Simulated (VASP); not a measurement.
Input:

```
CELL_PARAMETERS angstrom
      3.59325     0.00000     0.00000
     -1.79662     3.11185     0.00000
      0.00000     0.00000    16.01466
ATOMIC_POSITIONS crystal
  Ga 0.39023 0.68802 0.32269
  Ga 0.65487 0.31334 0.67662
  Ga 0.65248 0.29697 0.82874
  Ga 0.35225 0.65782 0.17221
  S  0.34937 0.69902 0.89399
  S  0.66137 0.35045 0.10549
  S  0.63370 0.33685 0.39562
  S  0.30573 0.65755 0.60465
```

Computed with PBEsol GGA, VASP's PBE PAW potentials (set 64) (plane waves; VASP). Settings: 300 eV cut-off, 7×7×2 Γ-centred mesh, Gaussian smearing of 0.010 eV, potentials Ga_d S.

At this cut-off the stress carries a Pulay error, which pulls relaxed volumes low.

Problem. Give the stress tensor in GPa (positive for a compressed cell).

Solution. 
```
-1.36  -1.00  -0.19
-1.00   0.13  -1.56
-0.19  -1.56   0.15
```
The pressure is its mean diagonal, -0.36 GPa.

The structure comes from a computed database's GaS entry; how it stands against other phases isn't given here. The cell was not relaxed at this level, atoms are displaced from their ideal sites.
